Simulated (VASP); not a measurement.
Input for VASP

### KPOINTS
```
kpoints
0
G
  5 5 3
```

POSCAR:
```
MnAs
1
    1.8228000000    -3.1571820000     0.0000000000
    1.8228000000     3.1571820000     0.0000000000
    0.0000000000     0.0000000000     5.5860000000
Mn As
2 2
Direct
  0.0000000000   0.0000000000   0.5000000000
  0.0000000000   0.0000000000   0.0000000000
  0.3333330000   0.6666670000   0.2500000000
  0.6666670000   0.3333330000   0.7500000000
```

INCAR:
```
SYSTEM = MnAs
PREC = Accurate; ENCUT = 300; LREAL = .False.
LASPH = .True.
EDIFF = 1E-6; NELM = 100; ALGO = Normal
LMAXMIX = 4
ISMEAR = 0; SIGMA = 0.05
GGA = PE
MAGMOM = 2*3.5 2*0.0
ISPIN = 2
ISIF = 2
LWAVE = .False.; LCHARG = .False.; LORBIT = 11
```

POTCAR, in this order: Mn_pv As (PBE.64 set). Program: vasp_std.

### Question
Write an equivalent input for Quantum ESPRESSO's pw.x.

### Answer
One equivalent input (not run):
```
&CONTROL
  calculation = 'scf'
  pseudo_dir = './pseudo'
  outdir = './out'
  tprnfor = .true.
  tstress = .true.
/
&SYSTEM
  ibrav = 0
  nat = 4
  ntyp = 2
  ecutwfc = 96
  occupations = 'smearing'
  smearing = 'gaussian'
  degauss = 0.003675
  input_dft = 'pbe'
  nspin = 2
  starting_magnetization(1) = 0.35
/
&ELECTRONS
  conv_thr = 7.3e-08
  electron_maxstep = 100
/
ATOMIC_SPECIES
  Mn 54.938 Mn.upf
  As 74.922 As.upf
CELL_PARAMETERS angstrom
     1.8228000   -3.1571820    0.0000000
     1.8228000    3.1571820    0.0000000
     0.0000000    0.0000000    5.5860000
ATOMIC_POSITIONS crystal
  Mn   0.0000000  0.0000000  0.5000000
  Mn   0.0000000  0.0000000  0.0000000
  As   0.3333330  0.6666670  0.2500000
  As   0.6666670  0.3333330  0.7500000
K_POINTS automatic
  5 5 3 0 0 0
```
Limits of the translation: the potentials are each code's own (VASP's PAW set, PseudoDojo norm-conserving files in pw.x), so ENCUT and ecutwfc are chosen apart and not converted; conv_thr bounds pw.x's estimated SCF error, while EDIFF bounds the energy change between steps; starting_magnetization is a fraction of the valence charge and MAGMOM a moment in μB, so they match only roughly.

The structure is a typed MnAs crystal (P6_3/mmc). The cell was not relaxed at this level, and its volume differs by -5.9 % from the start's. The k-mesh is coarse (spacing up to 0.40 per Å, 2π included), so the numbers may not be converged in it.
